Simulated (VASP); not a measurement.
Calculation: PBE GGA with D3 dispersion (Becke-Johnson damping), VASP's PBE PAW potentials (set 64) (plane waves; VASP 6.6.1).

Input for VASP

File POSCAR:
```
CdI2
1
    2.1205941639    -3.6729771222     0.0000000000
    2.1205941639     3.6729771222    -0.0000000000
   -0.0000000000     0.0000000000     6.8894753019
Cd I
1 2
Direct
  0.0000000000   0.0000000000   1.0000000000
  0.3333330000   0.6666670000   0.2518289783
  0.6666670000   0.3333330000   0.7481710217
```

KPOINTS:
```
k-points along high-symmetry lines
10
Line-mode
Reciprocal
  0.000000   0.000000   0.000000 ! GAMMA
  0.500000  -0.000000   0.000000 ! M

  0.500000  -0.000000   0.000000 ! M
  0.333333   0.333333   0.000000 ! K

  0.333333   0.333333   0.000000 ! K
  0.000000   0.000000   0.000000 ! GAMMA

  0.000000   0.000000   0.000000 ! GAMMA
  0.000000   0.000000   0.500000 ! A

  0.000000   0.000000   0.500000 ! A
  0.500000  -0.000000   0.500000 ! L

  0.500000  -0.000000   0.500000 ! L
  0.333333   0.333333   0.500000 ! H

  0.333333   0.333333   0.500000 ! H
  0.000000   0.000000   0.500000 ! A

  0.500000  -0.000000   0.500000 ! L
  0.500000  -0.000000   0.000000 ! M

  0.333333   0.333333   0.500000 ! H
  0.333333   0.333333   0.000000 ! K
```

**INCAR**
```
ALGO = Normal
EDIFF = 1E-7
ENCUT = 520
GGA = PE
ICHARG = 11
ISMEAR = 0
IVDW = 12
LASPH = .True.
LCHARG = .False.
LMAXMIX = 4
LORBIT = 11
LREAL = .False.
LWAVE = .False.
NELM = 100
PREC = Accurate
SIGMA = 0.05
SYSTEM = CdI2
```

POTCAR, in this order: Cd I (PBE.64 set). Program: vasp_std. Read from the step before: CHGCAR.

Output

**OUTCAR**
```
 ion  position               nearest neighbor table
   1  0.000  0.000  0.000-   2 3.00   3 3.00   3 3.00   2 3.00   3 3.00   2 3.00
   2  0.333  0.667  0.252-   1 3.00   1 3.00   1 3.00
   3  0.667  0.333  0.748-   1 3.00   1 3.00   1 3.00
  LATTYP: Found a hexagonal cell.
 ALAT       =     4.2411885773
 C/A-ratio  =     1.6244208849
 Subroutine PRICEL returns:
 Original cell was already a primitive cell.
 Subroutine GETGRP returns: Found 12 space group operations
The static configuration has the point symmetry D_3d.
The dynamic configuration has the point symmetry D_3d.
 Subroutine INISYM returns: Found 12 space group operations
   k-points           NKPTS =     90   k-points in BZ     NKDIM =     90   number of bands    NBANDS=     17
   number of dos      NEDOS =    301   number of ions     NIONS =      3
   total plane-waves  NPLWV =  55296
   dimension x,y,z NGX =    32 NGY =   32 NGZ =   54
   dimension x,y,z NGXF=    64 NGYF=   64 NGZF=  108
   ions per type =               1   2
   PREC   = accura    normal or accurate (medium, high low for compatibility)
   ISTART =      0    job   : 0-new  1-cont  2-samecut
   ICHARG =     11    charge: 1-file 2-atom 10-const
   ISPIN  =      1    spin polarized calculation?
   LNONCOLLINEAR =      F non collinear calculations
   LSORBIT =      F    spin-orbit coupling
...
```

OSZICAR:
```
       N       E                     dE             d eps       ncg     rms          rms(c)
DAV:   1     0.163946899161E+03    0.16395E+03   -0.11820E+04  3068   0.131E+03
DAV:   2     0.389578344592E+01   -0.16005E+03   -0.15703E+03  3838   0.281E+02
DAV:   3    -0.478880263286E+01   -0.86846E+01   -0.86708E+01  3537   0.667E+01
DAV:   4    -0.492004652907E+01   -0.13124E+00   -0.13123E+00  4617   0.757E+00
DAV:   5    -0.492079169191E+01   -0.74516E-03   -0.74516E-03  3802   0.521E-01
DAV:   6    -0.492081527420E+01   -0.23582E-04   -0.23582E-04  4602   0.612E-02
DAV:   7    -0.492081584604E+01   -0.57184E-06   -0.57183E-06  3881   0.523E-03
DAV:   8    -0.492081587742E+01   -0.31386E-07   -0.31405E-07  3248   0.798E-04
   1 F= -.59155089E+01 E0= -.59155089E+01  d E =-.101645E-14
```

**OUTCAR**
```
 val. band max:        2.0037405649   @ k =   0.0000   0.0000   0.5000

 cond. band min:       4.3261551707   @ k =   0.5000   0.0000   0.3889



 k-point     1 :       0.0000    0.0000    0.0000
  band No.  band energies     occupation
      1     -10.0982      2.00000
      2      -9.4108      2.00000
      3      -5.5836      2.00000
      4      -5.5836      2.00000
      5      -5.4734      2.00000
      6      -5.3932      2.00000
      7      -5.3932      2.00000
      8      -1.7656      2.00000
      9       1.7202      2.00000
     10       1.7202      2.00000
     11       1.8397      2.00000
     12       1.8512      2.00000
     13       1.8512      2.00000
     14       4.4363      0.00000
     15       6.4947      0.00000
     16       8.3666      0.00000
     17       8.3666      0.00000

 k-point     2 :       0.0556    0.0000    0.0000
  band No.  band energies     occupation
      1     -10.0828      2.00000
      2      -9.4081      2.00000
      3      -5.5811      2.00000
      4      -5.5763      2.00000
      5      -5.4702      2.00000
      6      -5.3940      2.00000
      7      -5.3930      2.00000
      8      -1.7494      2.00000
      9       1.4984      2.00000
     10       1.6263      2.00000
     11       1.7389      2.00000
     12       1.9001      2.00000
     13       1.9042      2.00000
     14       4.5869      0.00000
     15       6.6279      0.00000
     16       8.1946      0.00000
     17       8.4103      0.00000

 k-point     3 :       0.1111    0.0000    0.0000
  band No.  band energies     occupation
      1     -10.0376      2.00000
      2      -9.4008      2.00000
      3      -5.5743      2.00000
      4      -5.5554      2.00000
      5      -5.4608      2.00000
      6      -5.3961      2.00000
      7      -5.3917      2.00000
      8      -1.7025      2.00000
      9       1.0557      2.00000
     10       1.4589      2.00000
     11       1.4942      2.00000
     12       1.9006      2.00000
...
```

The density is held fixed in this step, so its total energy and stress have no physical meaning. Unless said otherwise, spin-orbit coupling is left out, though it shifts the bands of the heavy elements here.

The compound is CdI2 in the 1T layered structure. It was relaxed first.
